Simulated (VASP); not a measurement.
Computed with PBEsol GGA, VASP's PBE PAW potentials (set 64) (plane waves; VASP).

Input for VASP

File POSCAR:
```
NaYS2
1.0
  1.9702679286   1.1375349418   6.5592282257
 -1.9702679286   1.1375349418   6.5592282257
  0.0000000000  -2.2750698836   6.5592282257
Na Y S
1 1 2
direct
  0.0000000000   0.0000000000   0.0000000000
  0.5000000000   0.5000000000   0.5000000000
  0.2426161527   0.2426161527   0.2426161527
  0.7573838473   0.7573838473   0.7573838473
```

### INCAR
```
ALGO  =  Normal
EDIFF  =  1E-6
EDIFFG  =  -0.02
ENCUT  =  400
GGA  =  PS
IBRION  =  2
ISIF  =  3
ISMEAR  =  0
LASPH  =  .TRUE.
LCHARG  =  .FALSE.
LMAXMIX  =  4
LREAL  =  .FALSE.
LWAVE  =  .FALSE.
NELM  =  100
NSW  =  60
PREC  =  Accurate
SIGMA  =  0.05
SYSTEM  =  NaYS2
```

### KPOINTS
```
Automatic mesh
0
gamma
 6 6 6
```

POTCAR, in this order: Na_pv Y_sv S (PBE.64 set). Program: vasp_std.

Output of the run:

File OSZICAR:
```
       N       E                     dE             d eps       ncg     rms          rms(c)
DAV:   1     0.183001531270E+03    0.18300E+03   -0.12944E+04  1320   0.128E+03
DAV:   2    -0.983596675233E+01   -0.19284E+03   -0.18447E+03  1461   0.321E+02
DAV:   3    -0.254568450802E+02   -0.15621E+02   -0.15480E+02  2000   0.839E+01
DAV:   4    -0.260998417698E+02   -0.64300E+00   -0.64168E+00  1744   0.139E+01
DAV:   5    -0.261237819315E+02   -0.23940E-01   -0.23928E-01  1809   0.230E+00    0.305E+01
DAV:   6    -0.246158756652E+02    0.15079E+01   -0.39981E+00  1366   0.971E+00    0.228E+01
DAV:   7    -0.246221431435E+02   -0.62675E-02   -0.27498E+00  1809   0.800E+00    0.700E+00
DAV:   8    -0.245357700395E+02    0.86373E-01   -0.92667E-01  1336   0.505E+00    0.175E+00
DAV:   9    -0.245282050395E+02    0.75650E-02   -0.82114E-02  1528   0.148E+00    0.383E-01
DAV:  10    -0.245282034181E+02    0.16213E-05   -0.58985E-03  1814   0.456E-01    0.191E-01
DAV:  11    -0.245282340378E+02   -0.30620E-04   -0.28016E-04  1763   0.965E-02    0.541E-02
DAV:  12    -0.245282412572E+02   -0.72194E-05   -0.26696E-05  1636   0.321E-02    0.537E-02
DAV:  13    -0.245282438612E+02   -0.26039E-05   -0.10804E-05  1753   0.239E-02    0.200E-02
DAV:  14    -0.245282437852E+02    0.75933E-07   -0.82526E-07   963   0.694E-03
   1 F= -.24528244E+02 E0= -.24528244E+02  d E =-.245282E+02
       N       E                     dE             d eps       ncg     rms          rms(c)
DAV:   1    -0.245286423870E+02   -0.39853E-03   -0.15315E-02  1246   0.101E+00    0.122E-01
DAV:   2    -0.245284814160E+02    0.16097E-03   -0.50069E-04  1456   0.160E-01    0.588E-02
DAV:   3    -0.245284246527E+02    0.56763E-04   -0.98171E-05  1503   0.700E-02    0.270E-02
DAV:   4    -0.245284163367E+02    0.83160E-05   -0.14149E-05  1723   0.271E-02    0.135E-02
DAV:   5    -0.245284160999E+02    0.23676E-06   -0.22109E-06  1211   0.926E-03
   2 F= -.24528416E+02 E0= -.24528416E+02  d E =-.172315E-03
```

OUTCAR:
```
------------------------ aborting loop because EDIFF is reached ----------------------------------------
  FORCE on cell =-STRESS in cart. coord.  units (eV):
  Direction    XX          YY          ZZ          XY          YZ          ZX
  --------------------------------------------------------------------------------------
  Total       -0.0205346     -0.0205346      0.0696361     -0.0000000     -0.0000000      0.0000000
  in kB       -0.3731292     -0.3731294      1.2653411     -0.0000000     -0.0000000      0.0000000
  external PRESSURE =       0.1730275 kB  Pullay stress =       0.0000000 kB
  volume of cell :       88.17
      direct lattice vectors                 reciprocal lattice vectors
     1.968760503  1.136664628  6.566904299     0.253966899  0.146627829  0.050759584
    -1.968760503  1.136664628  6.566904299    -0.253966899  0.146627829  0.050759584
    -0.000000000 -2.273329257  6.566904299     0.000000000 -0.293255658  0.050759584
  FREE ENERGIE OF THE ION-ELECTRON SYSTEM (eV)
  ---------------------------------------------------
  free  energy   TOTEN  =       -24.5284160999 eV

  energy  without entropy=      -24.5284160999  energy(sigma->0) =      -24.52841610

 reached required accuracy - stopping structural energy minimisation
```
(Selected blocks of OUTCAR.)

File CONTCAR:
```
NaYS2
   1.00000000000000
     1.9687605026299866    1.1366646284989370    6.5669042988459694
    -1.9687605026299866    1.1366646284989370    6.5669042988459694
    -0.0000000000000000   -2.2733292569978740    6.5669042988459694
  Na              Y               S
     1     1     2
Direct
     0.0000000000000000    0.0000000000000000    0.0000000000000000
     0.5000000000000000    0.5000000000000000    0.5000000000000000
     0.2426430067621527    0.2426430067621527    0.2426430067621527
     0.7573569932378473    0.7573569932378473    0.7573569932378473
```

The structure comes from a computed database's NaYS2 entry (R-3m); how it stands against other phases isn't given here. This run relaxes it. Symmetry was kept, so distortions that lower it aren't found. The start is the result of an earlier pass.
